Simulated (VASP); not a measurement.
Here is the system:

```
CELL_PARAMETERS angstrom
     -3.12771     3.12771     3.12771
      3.12771    -3.12771     3.12771
      3.12771     3.12771    -3.12771
ATOMIC_POSITIONS crystal
  Cs 0.00000 0.00000 0.00000
```

Level of theory: r2SCAN meta-GGA, VASP's PBE PAW potentials (set 64) (plane waves; VASP 6.6.1). Settings: 480 eV cut-off, 8×8×8 Γ-centred mesh, first-order Methfessel-Paxton smearing of 0.10 eV, potentials Cs_sv.

Energy and stress use the plane-wave basis of the starting cell.

The ions, cell shape and volume at an external pressure of 15.0 GPa are relaxed. Predict the relaxed structure.

```
CELL_PARAMETERS angstrom
     -1.97400     1.97400     1.97400
      1.97400    -1.97400     1.97400
      1.97400     1.97400    -1.97400
ATOMIC_POSITIONS crystal
  Cs 0.00000 0.00000 0.00000
```
Space group Im-3m (229), at a tolerance of 0.03 Å.

How do energy and volume change from the first to the last step?

The energy (σ→0) changes by +1628.6 meV/atom and the volume by -74.9 %, in 12 ionic steps.

| step | E(σ→0) (eV) | max force (eV/Å) | pressure (GPa) | volume (Å³) |
|---|---|---|---|---|
| 1 | -25.0116 | 0.000 | 0.02 | 122.39 |
| 2 | -5.8169 | 0.000 | 653.16 | 10.99 |
| 3 | -24.8982 | 0.000 | 1.18 | 85.00 |
| 4 | -24.7122 | 0.000 | 2.60 | 68.17 |
| 5 | -23.8775 | 0.000 | 8.17 | 38.30 |
| 6 | -21.5384 | 0.000 | 64.05 | 21.88 |
| 7 | -23.6782 | 0.000 | 10.10 | 34.59 |
| 8 | -23.2170 | 0.000 | 19.15 | 29.20 |
| 9 | -23.4373 | 0.000 | 13.65 | 31.37 |
| 10 | -23.3381 | 0.000 | 16.09 | 30.31 |
| 11 | -23.4185 | 0.000 | 14.11 | 31.16 |
| 12 | -23.3830 | 0.000 | 14.98 | 30.77 |

The element is Cs, held in the bcc structure, which is hypothetical at this pressure: real caesium leaves bcc for other phases well below 15 GPa. This run relaxes it under an external pressure of 15 GPa. Symmetry was kept, so distortions that lower it aren't found.
